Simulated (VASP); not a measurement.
VASP runs on InSb (space group F-43m) share one base input (PBE GGA, plane waves, VASP's PBE PAW potentials (set 64)) and change the settings named in each case.

### INCAR
```
! general
SYSTEM  = InSb
PREC    = Accurate
ENCUT   = 300
LREAL   = .False.
LASPH   = .True.

! electronic loop
EDIFF   = 1E-6
NELM    = 100
ALGO    = Normal
LMAXMIX = 4

! smearing
ISMEAR  = -1
SIGMA   = 0.1

! functional
GGA     = PE

! ions
ISIF    = 2

! output
LWAVE   = .False.
LCHARG  = .False.
```

### POSCAR
```
InSb
1
    0.0000000000     3.3467910000     3.3467910000
    3.3467910000     0.0000000000     3.3467910000
    3.3467910000     3.3467910000     0.0000000000
In Sb
1 1
Direct
  0.0000000000   0.0000000000   0.0000000000
  0.2500000000   0.2500000000   0.2500000000
```

**KPOINTS**
```
Regular mesh
0
Gamma
9 9 9
0 0 0
```

POTCAR, in this order: In_d Sb (PBE.64 set). Program: vasp_std.

The input is changed, and against the base run the energy per atom (σ→0) rises by 0.205 eV/atom; the pressure rises by 1.32 GPa. Which change was made?
(A) GGA_COMPAT = .FALSE., LNONCOLLINEAR = .TRUE., LSORBIT = .TRUE., MAGMOM = 0.0 0.0 0.0 0.0 0.0 0.0, program vasp_ncl
(B) KPOINTS 3×3×3 Γ-centred mesh
(C) GGA removed, POTCAR In_d Sb (LDA.64 set)

B, KPOINTS 3×3×3 Γ-centred mesh

At this cut-off the stress carries a Pulay error, which pulls relaxed volumes low.

The structure comes from a computed database's InSb entry; how it stands against other phases isn't given here. The cell was scaled from that entry's and not relaxed at this level; the base run's pressure is -1.08 GPa, so it is stretched.
